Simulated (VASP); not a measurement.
OSZICAR of a VASP run on MgSe (space group Fm-3m):

File OSZICAR:
```
...
 Linear response G [H, r] |phi>, progress :
  Direction:   3
       N       E                     dE             d eps       ncg     rms
RMM:   1    -0.292636280784E+02   -0.29264E+02    0.13020E+02  2504   0.544E+01
RMM:   2    -0.253720716187E+02    0.38916E+01   -0.20119E+00  1881   0.969E+00
RMM:   3    -0.253794514894E+02   -0.73799E-02   -0.18625E-02  1916   0.880E-01
RMM:   4    -0.253795613881E+02   -0.10990E-03   -0.43523E-04  2005   0.118E-01
RMM:   5    -0.253795673562E+02   -0.59681E-05   -0.83102E-06  1985   0.157E-02
RMM:   6    -0.253795675045E+02   -0.14829E-06   -0.32857E-07  1904   0.255E-03
RMM:   7    -0.253795675232E+02   -0.18680E-07    0.50082E-07  1647   0.435E-04
RMM:   8    -0.253795675360E+02   -0.12815E-07    0.24576E-06  1359   0.101E-04
RMM:   9    -0.253795675623E+02   -0.26307E-07   -0.81014E-08  1219   0.474E-05
RMM:  10    -0.253795675625E+02   -0.17703E-09    0.26955E-07  1009   0.398E-05
RMM:  11    -0.253795675626E+02   -0.10292E-09    0.32814E-07   831   0.396E-05
RMM:  12    -0.253795675628E+02   -0.14690E-09    0.37217E-07   695   0.397E-05
RMM:  13    -0.253795675627E+02    0.65548E-11    0.35870E-07   592   0.397E-05
 Linear response to external field (no local field effect), progress :
  Direction:   1
       N       E                     dE             d eps       ncg     rms          rms(c)
RMM:   1    -0.812392337642E+00   -0.81239E+00   -0.32171E+00  2453   0.379E+00
RMM:   2    -0.820483643396E+00   -0.80913E-02   -0.87241E-03  1885   0.552E-01
RMM:   3    -0.820537856616E+00   -0.54213E-04   -0.97514E-05  1922   0.443E-02
RMM:   4    -0.820538828269E+00   -0.97165E-06   -0.82334E-07  1981   0.447E-03
RMM:   5    -0.820538833823E+00   -0.55536E-08   -0.20977E-08  1706   0.508E-04
 Linear response to external field (no local field effect), progress :
  Direction:   2
       N       E                     dE             d eps       ncg     rms          rms(c)
RMM:   1    -0.834410021409E+00   -0.83441E+00   -0.33208E+00  2418   0.374E+00
RMM:   2    -0.841977925219E+00   -0.75679E-02   -0.99399E-03  1910   0.591E-01
RMM:   3    -0.842040285366E+00   -0.62360E-04   -0.10625E-04  1923   0.456E-02
RMM:   4    -0.842041348518E+00   -0.10632E-05   -0.84096E-07  2002   0.453E-03
RMM:   5    -0.842041355660E+00   -0.71427E-08   -0.21229E-08  1747   0.519E-04
 Linear response to external field (no local field effect), progress :
  Direction:   3
       N       E                     dE             d eps       ncg     rms          rms(c)
RMM:   1    -0.383985498156E+00   -0.38399E+00   -0.12301E+00  2380   0.278E+00
RMM:   2    -0.386628021562E+00   -0.26425E-02   -0.59110E-03  1861   0.443E-01
RMM:   3    -0.386651351780E+00   -0.23330E-04   -0.78367E-05  1890   0.381E-02
RMM:   4    -0.386651554854E+00   -0.20307E-06   -0.72172E-07  1907   0.392E-03
RMM:   5    -0.386651557380E+00   -0.25253E-08   -0.14717E-08  1582   0.444E-04
 Linear response to external field, progress :
  Direction:   1
       N       E                     dE             d eps       ncg     rms          rms(c)
RMM:   1    -0.677358144886E+00   -0.67736E+00   -0.25936E+00  5433   0.343E+00
RMM:   2    -0.683029953184E+00   -0.56718E-02   -0.81115E-03  4242   0.524E-01    0.135E+00
RMM:   3    -0.634720701600E+00    0.48309E-01   -0.44187E-02  4077   0.113E+00    0.693E-01
RMM:   4    -0.648642474515E+00   -0.13922E-01   -0.34101E-02  4167   0.102E+00    0.153E-01
RMM:   5    -0.658650867949E+00   -0.10008E-01   -0.87198E-04  4267   0.211E-01    0.247E-02
RMM:   6    -0.658632734325E+00    0.18134E-04   -0.21303E-05  4393   0.290E-02    0.134E-02
RMM:   7    -0.658897359322E+00   -0.26462E-03   -0.18726E-06  4457   0.973E-03    0.147E-03
RMM:   8    -0.658912045400E+00   -0.14686E-04   -0.21597E-08  4595   0.128E-03    0.363E-04
RMM:   9    -0.658917816576E+00   -0.57712E-05    0.50567E-08  4280   0.317E-04    0.563E-05
RMM:  10    -0.658917916909E+00   -0.10033E-06   -0.37311E-08  2564   0.479E-05    0.164E-05
RMM:  11    -0.658917876194E+00    0.40715E-07    0.25636E-09  1790   0.475E-05    0.212E-06
 Linear response to external field, progress :
  Direction:   2
       N       E                     dE             d eps       ncg     rms          rms(c)
RMM:   1    -0.676626301966E+00   -0.67663E+00   -0.25863E+00  5452   0.344E+00
RMM:   2    -0.683029691788E+00   -0.64034E-02   -0.82293E-03  4251   0.530E-01    0.135E+00
RMM:   3    -0.634720892680E+00    0.48309E-01   -0.44182E-02  4087   0.113E+00    0.693E-01
RMM:   4    -0.648641812387E+00   -0.13921E-01   -0.34086E-02  4173   0.102E+00    0.153E-01
RMM:   5    -0.658648798646E+00   -0.10007E-01   -0.87132E-04  4277   0.211E-01    0.246E-02
RMM:   6    -0.658632716469E+00    0.16082E-04   -0.21344E-05  4402   0.290E-02    0.133E-02
RMM:   7    -0.658897235353E+00   -0.26452E-03   -0.18283E-06  4467   0.966E-03    0.145E-03
RMM:   8    -0.658912049694E+00   -0.14814E-04   -0.13713E-09  4587   0.127E-03    0.366E-04
RMM:   9    -0.658917833555E+00   -0.57839E-05    0.14351E-07  4309   0.317E-04    0.559E-05
RMM:  10    -0.658917916709E+00   -0.83153E-07    0.22840E-07  2539   0.476E-05    0.162E-05
RMM:  11    -0.658917883685E+00    0.33024E-07   -0.45306E-08  1836   0.470E-05    0.211E-06
 Linear response to external field, progress :
  Direction:   3
       N       E                     dE             d eps       ncg     rms          rms(c)
RMM:   1    -0.676803416377E+00   -0.67680E+00   -0.25881E+00  5449   0.344E+00
RMM:   2    -0.683029065984E+00   -0.62256E-02   -0.82253E-03  4251   0.530E-01    0.135E+00
RMM:   3    -0.634720739159E+00    0.48308E-01   -0.44185E-02  4087   0.113E+00    0.693E-01
RMM:   4    -0.648641414565E+00   -0.13921E-01   -0.34085E-02  4173   0.102E+00    0.153E-01
RMM:   5    -0.658649128052E+00   -0.10008E-01   -0.87111E-04  4274   0.211E-01    0.246E-02
RMM:   6    -0.658632745294E+00    0.16383E-04   -0.21321E-05  4407   0.290E-02    0.133E-02
RMM:   7    -0.658897245544E+00   -0.26450E-03   -0.18372E-06  4466   0.966E-03    0.145E-03
RMM:   8    -0.658912048391E+00   -0.14803E-04   -0.45508E-08  4614   0.127E-03    0.366E-04
RMM:   9    -0.658917832335E+00   -0.57839E-05   -0.68046E-08  4264   0.317E-04    0.559E-05
RMM:  10    -0.658917909368E+00   -0.77032E-07   -0.23755E-07  2581   0.476E-05    0.162E-05
RMM:  11    -0.658917871807E+00    0.37561E-07   -0.61716E-09  1813   0.469E-05    0.212E-06
 Linear response DOF=           2
 Linear response progress:
  Degree of freedom:   1/  2
       N       E                     dE             d eps       ncg     rms          rms(c)
RMM:   1    -0.206518284359E-02   -0.20652E-02   -0.11020E-03  4581   0.447E-01
RMM:   2    -0.194969949733E-02    0.11548E-03   -0.10718E-04  4201   0.846E-02    0.382E-02
RMM:   3    -0.192799519221E-02    0.21704E-04   -0.19775E-05  4282   0.266E-02    0.212E-02
RMM:   4    -0.193157869926E-02   -0.35835E-05   -0.13178E-05  4144   0.214E-02    0.434E-03
RMM:   5    -0.192808482150E-02    0.34939E-05   -0.48836E-07  4313   0.494E-03    0.552E-04
RMM:   6    -0.192726174866E-02    0.82307E-06   -0.57245E-09  4424   0.632E-04    0.221E-04
RMM:   7    -0.192654143058E-02    0.72032E-06   -0.15013E-09  4438   0.277E-04    0.268E-05
RMM:   8    -0.192658568701E-02   -0.44256E-07   -0.19709E-11  4535   0.362E-05    0.106E-05
RMM:   9    -0.192659415012E-02   -0.84631E-08   -0.78460E-12  4537   0.144E-05    0.533E-07
 Linear response progress:
  Degree of freedom:   2/  2
       N       E                     dE             d eps       ncg     rms          rms(c)
RMM:   1    -0.820347160355E-01   -0.82035E-01    0.93076E-02  5351   0.204E+00
RMM:   2    -0.828772841242E-01   -0.84257E-03   -0.10985E-03  4158   0.272E-01    0.854E-02
RMM:   3    -0.832851889496E-01   -0.40790E-03   -0.11313E-04  3866   0.659E-02    0.451E-02
RMM:   4    -0.839117011460E-01   -0.62651E-03   -0.10593E-04  4041   0.590E-02    0.974E-03
RMM:   5    -0.839424358375E-01   -0.30735E-04   -0.39735E-06  4245   0.138E-02    0.483E-03
RMM:   6    -0.839396531402E-01    0.27827E-05   -0.36268E-08  4529   0.141E-03    0.381E-03
RMM:   7    -0.839379381210E-01    0.17150E-05   -0.28481E-08  4213   0.111E-03    0.510E-04
RMM:   8    -0.839369563812E-01    0.98174E-06   -0.16205E-09  4487   0.210E-04    0.258E-04
RMM:   9    -0.839362182394E-01    0.73814E-06   -0.31432E-09  4122   0.721E-05    0.334E-05
RMM:  10    -0.839362428054E-01   -0.24566E-07   -0.34626E-10  4688   0.182E-05    0.914E-06
RMM:  11    -0.839362340617E-01    0.87437E-08    0.53397E-09  4064   0.253E-06    0.275E-06
 Linear response finished
```

**Question.** The lines are labelled RMM. Does that mean that the run had ALGO = Fast or VeryFast?

**Answer.** No. These lines come from the linear-response part, which prints the label RMM here under ALGO = Normal too. That setting uses blocked Davidson for the ground state, whose lines come earlier and are cut here.

**Question.** Did the linear response finish, and are the energies in these lines the crystal's total energy?

**Answer.** It finished: every loop ended well before the limit of NELM steps, and the log closes with "Linear response finished". The energies are those of the response to a change in k (the block with [H, r]), a field or a displacement, not the crystal's total energy. The run was set to EDIFF = 1E-8, NELM = 100 (LDA (Ceperley-Alder, Perdew-Zunger), plane waves, VASP's LDA PAW potentials (set 64)).

The structure comes from a computed database's MgSe entry (Fm-3m); how it stands against other phases isn't given here. It was relaxed first.
